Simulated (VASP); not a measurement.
# Settings for H₂S: molecular dynamics at constant energy

H₂S, molecule in box, 3 atoms in the cell. PBE, molecular dynamics; PAW potentials S, H (PBE set). VASP 6.6.1.

Wanted: spread of the conserved energy within 1 meV/atom.

Ensemble: NVE; Temperature set (K): 1000; Hydrogen mass (amu): natural.

POSCAR:
```
H2S
1.0
   11.0000000000      0.0000000000      0.0000000000
    0.0000000000     11.0000000000      0.0000000000
    0.0000000000      0.0000000000     10.0000000000
S H
1 2
Direct
    0.5506772700      0.4636454500      0.5359100000
    0.5145318200      0.5798545500      0.5277600000
    0.4516863600      0.4239636400      0.4708900000
```

## Time step (fs)

| Time step (fs) | Spread of the conserved energy (meV/atom) | Time (s) |
|---|---|---|
| 3 | no result | 32 |
| 2 | 19.5 | 43 |
| 1.5 | 10.3 | 53 |
| 1 | 4.1 | 56 |
| 0.75 | 2.3 | 63 |
| 0.5 | 1.0 | 84 |
| 0.25 (reference) | 0.2 | 126 |

Chosen: 0.5, the loosest value from which every tighter one stays within the tolerance.

## All choices together

| Input | Spread of the conserved energy (meV/atom) | Time (s) |
|---|---|---|
| chosen settings | 1.0 | 84 |
| reference settings throughout | 0.2 | 126 |

The tolerance is met.

## The input

INCAR:
```
GGA = PE
PREC = Normal
ENCUT = 260
EDIFF = 1E-6
NELMIN = 4
NELM = 60
ALGO = Normal
LREAL = Auto
LASPH = T
ISMEAR = 0
SIGMA = 0.05
ISYM = 0
LWAVE = F
LCHARG = F
IBRION = 0
NSW = 80
POTIM = 0.5
TEBEG = 1000
MDALGO = 1
ANDERSEN_PROB = 0.0
ISIF = 0
RANDOM_SEED = 595652 0 0
NCORE = 4
```

KPOINTS:
```
k-points
0
Gamma
  1 1 1
```

Commands:
```
cat potpaw_PBE.64/S/POTCAR potpaw_PBE.64/H/POTCAR > POTCAR
mpirun -np 4 vasp_gam > vasp.out
```

Limits: 40 fs of 3 atoms are too short for converged averages.

The chosen input took VASP 6.6.1 84 s on 4 cores (Intel Xeon Platinum 8488C (Sapphire Rapids)), a shared host.

## An input that fails: time step far too long

It runs to its end, but gives no usable result.

Changed tags against the starting input:
```
- NSW = 80
- POTIM = 0.5
+ NSW = 20
+ POTIM = 5
```
